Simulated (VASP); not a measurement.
Input of a VASP 6.6.1 run:

The input INCAR:

```
SYSTEM = DyN
PREC = Accurate
ENCUT = 600
EDIFF = 1E-6
ISMEAR = 0
SIGMA = 0.05
LREAL = .FALSE.
LASPH = .TRUE.
NELM = 200
ALGO = Normal
ISIF = 2
LWAVE = .FALSE.
LCHARG = .FALSE.
ISPIN = 2
MAGMOM = 1.1 -0.01
LORBIT = 11
LMAXMIX = 6
LDAU = .TRUE.
LDAUTYPE = 1
LDAUL = 3 -1
LDAUU = 6 0
LDAUJ = 0.9 0
LDAUPRINT = 1
GGA = PS
NBANDS = 24
GGA_COMPAT = .FALSE.
```

KPOINTS

```
Automatic mesh
0
G
  7 7 7
  0 0 0
```

Contents of POSCAR:

```
DyN
1.0
    0.0000000000      2.4525005700      2.4525005700
    2.4525005700      0.0000000000      2.4525005700
    2.4525005700      2.4525005700      0.0000000000
Dy N
1 1
Direct
    0.5000000000      0.5000000000      0.5000000000
    0.0000000000      0.0000000000      0.0000000000
```

Potentials or basis: VASP PAW PBE potentials, release 64 (Dy, N).

Command:

```bash
$ cat potpaw_PBE.64/Dy/POTCAR potpaw_PBE.64/N/POTCAR > POTCAR
$ mpirun -np 1 vasp_std > vasp.out
```

**Question.** Estimate the net moment.

**Answer.** 4.93 μB per cell.

**Question.** Predict the pressure.

**Answer.** -2.8 GPa.

Eigenvalues of the final occupation matrices:
```tsv
site	spin	trace	eigenvalues
site 1 f	1	6.99	0.99 1.00 1.00 1.00 1.00 1.00 1.00
site 1 f	2	2.21	0.00 0.01 0.01 0.01 0.72 0.72 0.72
```

Caveat: the magnetic or orbital state may not be the lowest; the PAW data sets were made with another functional, which shifts forces and pressure a little; spin-orbit coupling is left out, which moves the levels of the heavy elements. The state reached can hang on the start; a lower one may exist.

Cost: the PBEsol+U single point behind this (2 atoms in its input) took 2.4 min (wall time) on one MPI rank of Intel Xeon (Emerald Rapids). The host was shared with other jobs, which can slow a run.
